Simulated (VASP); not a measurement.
# Li(111): what the settings do to the work function, part 5 of 5

How far does the level below the vacuum of Li(111) depend on the numerical settings, and how far on the functional?

VASP 6.6.1, plane waves and PAW; the level of theory is named at each step.

So far, highest filled level below the vacuum (eV): step 2 (the base run, PBEsol) 2.78; step 12 (a lower cutoff, ENCUT 280, PBEsol) 2.78; step 13 (another smearing width, SIGMA 0.02, PBEsol) 2.75; step 14 (another smearing width, SIGMA 0.4, PBEsol) 2.89; step 16 (another level, functional LDA, disp none) 2.84.

## Step 19: Another level, functional optB88-vdW, disp nonlocal

This step: optB88-vdW; plane waves and PAW (Li) (VASP 6.6.1).

INCAR

```
SYSTEM = Li
PREC = Normal
ENCUT = 350
EDIFF = 1E-06
NELM = 120
ISMEAR = 1
SIGMA = 0.1
LREAL = .FALSE.
ALGO = Normal
GGA = BO
AGGAC = 0
LUSE_VDW = .TRUE.
PARAM1 = 0.1833333333
PARAM2 = 0.22
LASPH = .TRUE.
NBANDS = 16
LORBIT = 11
LWAVE = .FALSE.
LCHARG = .FALSE.
KPAR = 4
IDIPOL = 3
LDIPOL = .TRUE.
DIPOL = 0.5 0.5 0.5
LVHAR = .TRUE.
LVACPOTAV = .TRUE.
```

POSCAR

```
Li
1.0
    4.9356053327      0.0000000000      0.0000000000
    2.4678026663      4.2743596012      0.0000000000
    0.0000000000      0.0000000000     28.0747621974
Li
11
Direct
    0.6666666667      0.6666666667      0.3205726174
    0.0000000000      0.0000000000      0.3564580939
    0.3333333333      0.3333333333      0.3923435704
    0.6666666667      0.6666666667      0.4282290470
    0.0000000000      0.0000000000      0.4641145235
    0.3333333333      0.3333333333      0.5000000000
    0.6666666667      0.6666666667      0.5358854765
    0.0000000000      0.0000000000      0.5717709530
    0.3333333333      0.3333333333      0.6076564296
    0.6666666667      0.6666666667      0.6435419061
    0.0000000000      0.0000000000      0.6794273826
```

KPOINTS

```
Automatic mesh
0
Gamma
6 6 1
0 0 0
```

Potentials, in the order of the species: Li (PBE family, release 64).

Command:

```
mpirun -np 4 vasp_std
```

What it wrote:

```text
[banner, memory and clock lines left out]
running    4 mpi-ranks, on    1 nodes
[...]
|                                                                             |
|               ----> ADVICE to this user running VASP <----                  |
|                                                                             |
|     You have switched on vdW-DFT.                                           |
|     This routine was written and supplied by Jiri Klimes. We recommend      |
|     that you carefully read and cite the following publications:            |
|       J. Klimes, D.R. Bowler, A. Michelides                                 |
|          J. Phys.: Cond Matt. 22 022201 (2010)                              |
|       J. Klimes, D.R. Bowler, A. Michelides                                 |
|          Phys. Rev. B. 83, 195131 (2011)                                    |
|     and references therein.                                                 |
|                                                                             |

 [... a notice as in an earlier step ...]

 LDA part: xc-table for (Slater+PW92), standard interpolation
 POSCAR, INCAR and KPOINTS ok, starting setup
[...]
entering main loop
       N       E                     dE             d eps       ncg     rms          rms(c)
DAV:   1    -0.499322115868E+00   -0.49932E+00   -0.18277E+03   224   0.274E+02
DAV:   2    -0.162394077641E+02   -0.15740E+02   -0.14525E+02   344   0.433E+01
DAV:   3    -0.171645875583E+02   -0.92518E+00   -0.91475E+00   304   0.107E+01
DAV:   4    -0.172085323724E+02   -0.43945E-01   -0.43938E-01   352   0.269E+00
[...]
DAV:  19    -0.150449167388E+02   -0.25640E-04   -0.16381E-05   232   0.972E-03    0.322E-04
DAV:  20    -0.150449269636E+02   -0.10225E-04   -0.43309E-06   240   0.461E-03    0.235E-04
DAV:  21    -0.150449273251E+02   -0.36151E-06   -0.34714E-06   224   0.373E-03
 [... a notice as in an earlier step ...]

   1 F= -.15044927E+02 E0= -.15044880E+02  d E =-.141039E-03
```

Wall time 2 min (4 MPI ranks of Intel Xeon 6975P-C (Granite Rapids), shared host); peak memory 2.5 GiB.

Parts of OUTCAR (step 19):

```text
  Total       -1.3400862     -1.3400862     -1.3400196      0.0000000     -0.0000000      0.0000000
  in kB       -3.6250645     -3.6250645     -3.6248845      0.0000000     -0.0000000      0.0000000
  external PRESSURE =      -3.6250045 kB  Pullay stress =       0.0000000 kB

 POSITION                                       TOTAL-FORCE (eV/Angst)
 -----------------------------------------------------------------------------------
      4.93561      2.84957      9.00000         0.000000      0.000000      0.063061
      0.00000      0.00000     10.00748        -0.000000     -0.000000      0.201257
      2.46780      1.42479     11.01495        -0.000000     -0.000000     -0.096470
      4.93561      2.84957     12.02243         0.000000      0.000000     -0.094084
      0.00000      0.00000     13.02990        -0.000000     -0.000000      0.019073
      2.46780      1.42479     14.03738        -0.000000     -0.000000     -0.000000
      4.93561      2.84957     15.04486        -0.000000      0.000000     -0.019073
      0.00000      0.00000     16.05233        -0.000000     -0.000000      0.094084
      2.46780      1.42479     17.05981         0.000000     -0.000000      0.096470
      4.93561      2.84957     18.06729         0.000000      0.000000     -0.201257
      0.00000      0.00000     19.07476        -0.000000     -0.000000     -0.063061
 -----------------------------------------------------------------------------------
    total drift:                                0.000000      0.000000     -0.000000

  FREE ENERGIE OF THE ION-ELECTRON SYSTEM (eV)
  ---------------------------------------------------
  free  energy   TOTEN  =       -15.0449273251 eV

  energy  without entropy=      -15.0447862859  energy(sigma->0) =      -15.04488031

[... 2 parts as in an earlier step ...]

[... 1 further part left out ...]
[key lines of the parts left out:]
E-fermi :  -1.4920
```

Against the base run its depth below the vacuum changes by +0.08 eV.

## Step 20: Another level, functional r2SCAN, disp none

This step: r2SCAN; plane waves and PAW (Li) (VASP 6.6.1).

INCAR, as its differences from that of step 19:

```diff
@@ -9,7 +9,3 @@
 ALGO = Normal
-GGA = BO
-AGGAC = 0
-LUSE_VDW = .TRUE.
-PARAM1 = 0.1833333333
-PARAM2 = 0.22
+METAGGA = R2SCAN
 LASPH = .TRUE.
```

POSCAR is that of step 19.

KPOINTS is that of step 19.

Command:

```
mpirun -np 4 vasp_std
```

What it wrote:

```text
[banner, memory and clock lines left out]
running    4 mpi-ranks, on    1 nodes
[...]
[... a notice as in an earlier step ...]

 LDA part: xc-table for (None), standard interpolation
 POSCAR, INCAR and KPOINTS ok, starting setup
[...]
entering main loop
       N       E                     dE             d eps       ncg     rms          rms(c)
DAV:   1    -0.980562913583E+01   -0.98056E+01   -0.18826E+03   224   0.279E+02
DAV:   2    -0.255502402829E+02   -0.15745E+02   -0.14486E+02   336   0.438E+01
DAV:   3    -0.264360206604E+02   -0.88578E+00   -0.87573E+00   304   0.108E+01
DAV:   4    -0.264754461533E+02   -0.39425E-01   -0.39422E-01   352   0.267E+00
[...]
DAV:  19    -0.242585230267E+02   -0.23698E-05   -0.24372E-06   304   0.816E-03    0.477E-04
DAV:  20    -0.242585484425E+02   -0.25416E-04   -0.50591E-06   240   0.906E-03    0.245E-04
DAV:  21    -0.242585490909E+02   -0.64840E-06   -0.15556E-07   280   0.249E-03
 [... a notice as in an earlier step ...]

   1 F= -.24258549E+02 E0= -.24258010E+02  d E =-.161715E-02
```

Wall time 27 s (4 MPI ranks); peak memory 1.1 GiB.

From OUTCAR (step 20):

```text
  Total       -0.6722583     -0.6722583     -0.7764350      0.0000000      0.0000000      0.0000000
  in kB       -1.8185246     -1.8185246     -2.1003328      0.0000000      0.0000000      0.0000000
  external PRESSURE =      -1.9124606 kB  Pullay stress =       0.0000000 kB

 POSITION                                       TOTAL-FORCE (eV/Angst)
 -----------------------------------------------------------------------------------
      4.93561      2.84957      9.00000        -0.000000      0.000000      0.010715
      0.00000      0.00000     10.00748         0.000000      0.000000      0.201237
      2.46780      1.42479     11.01495        -0.000000     -0.000000     -0.103291
      4.93561      2.84957     12.02243         0.000000      0.000000     -0.085604
      0.00000      0.00000     13.02990        -0.000000      0.000000      0.013132
      2.46780      1.42479     14.03738        -0.000000      0.000000      0.000000
      4.93561      2.84957     15.04486        -0.000000      0.000000     -0.013132
      0.00000      0.00000     16.05233        -0.000000     -0.000000      0.085604
      2.46780      1.42479     17.05981         0.000000      0.000000      0.103291
      4.93561      2.84957     18.06729         0.000000      0.000000     -0.201237
      0.00000      0.00000     19.07476        -0.000000      0.000000     -0.010715
 -----------------------------------------------------------------------------------
    total drift:                                0.000000      0.000000     -0.000000

  FREE ENERGIE OF THE ION-ELECTRON SYSTEM (eV)
  ---------------------------------------------------
  free  energy   TOTEN  =       -24.2585490909 eV

  energy  without entropy=      -24.2569319366  energy(sigma->0) =      -24.25801004

[... 2 parts as in an earlier step ...]

[... 1 further part left out ...]
[key lines of the parts left out:]
E-fermi :  -1.3879
```

Against the base run its depth below the vacuum changes by -0.06 eV.

## Step 21: The series together

Times are for 4 MPI ranks of Intel Xeon 6975P-C (Granite Rapids), shared host. Results by setting:

```csv
no.,functional,highest filled level below the vacuum (eV),time,memory (GiB)
1,LDA,2.842,8.2 s,0.84
2,PBE,2.755,10 s,1.0
3,RPBE,2.713,10 s,1.0
4,optB88-vdW,2.862,2 min,2.5
5,r2SCAN,2.719,27 s,1.1
```

## Step 22: All runs together

This step: slab, study of settings, base PBEsol; plane waves and PAW (VASP 6.6.1).

This step runs nothing: it gathers the runs above.

Numbers from this step:

```
highest filled level below the vacuum : 2.778 eV
```

Energies of other functionals are not comparable and are left out. All runs:

```csv
change from the base run,level below the vacuum (eV),shift (eV),energy change (meV/atom),core seconds
base,2.778,0,0,44.8
mesh 3 x 3,2.986,0.208,2.6,19.2
mesh 3 x 3,2.986,0.208,2.6,16.8
mesh 9 x 9,2.861,0.084,0.1,49.6
vacuum 5 A,-,-,-2.5,17.6
vacuum 8 A,-,-,0.5,21.6
vacuum 24 A,2.777,0,0,52.8
cutoff 210 eV,2.777,-0.001,0.8,20
cutoff 280 eV,2.778,0,0,28
smearing 0.02 eV,2.749,-0.029,0.2,42.4
smearing 0.4 eV,2.888,0.11,0,40.8
LDA,2.842,0.064,-,32.8
PBE,2.755,-0.023,-,40
RPBE,2.713,-0.065,-,40
optB88-vdW,2.862,0.084,-,492
r2SCAN,2.719,-0.059,-,108
```

## Step 23: What came out

```yaml
highest_filled_level_below_the_vacuum: 2.78 eV
```

What this shows: The base run puts the highest filled level 2.78 eV below the vacuum at the upper face. Among the meshes tried the largest shift is 0.21 eV (mesh 3 x 3, at 0.43 times the cost). The vacuum widths shift it by about 0.01 eV or less. The lower cutoffs shift it by about 0.01 eV or less. Among the smearing widths the largest shift is 0.11 eV (smearing 0.4 eV, at 0.91 times the cost). With vacuum 5 A and vacuum 8 A no flat vacuum forms, so no level is given there, and the line on vacuum widths holds for the others alone. The densest mesh still moves the level by 0.08 eV, so the base mesh is converged no better than that. The functionals span 0.15 eV, from RPBE to optB88-vdW. The program warns that it found no field-free region at its default tolerance, also in runs whose level could not be checked against a flat part of the potential; that adds doubt to those levels. The thickness of the slab was not varied, and the small cell can't reconstruct. Costs come from a shared host, and the base run also writes a finer density of states, so small ratios mean little. All runs hold the atoms as cut and share one family of PAW data sets, so relaxation and each functional's own lattice are left out. LASPH is on in the runs with optB88-vdW and r2SCAN and off in those with LDA, PBE, PBEsol and RPBE, so these rows differ in more than the functional.

[Lines on the potential files, build, host, timing and source positions are cut from VASP's logs without a mark.]

[Logs are printed without paths, hosts, clocks, repeated set-up lines and the standing remarks that a program may print on its own settings, such as how far it seeks lower states.]

[Hosts, paths, dates, database ids (printed as entryN), source tags and the programs' standing remarks are cut or masked in the printed files.]

[Runs that stopped without an error message from VASP are left out.]

[In band tables of VASP the shares of atoms and orbitals are scaled to a sum of 1 inside the atoms' spheres.]
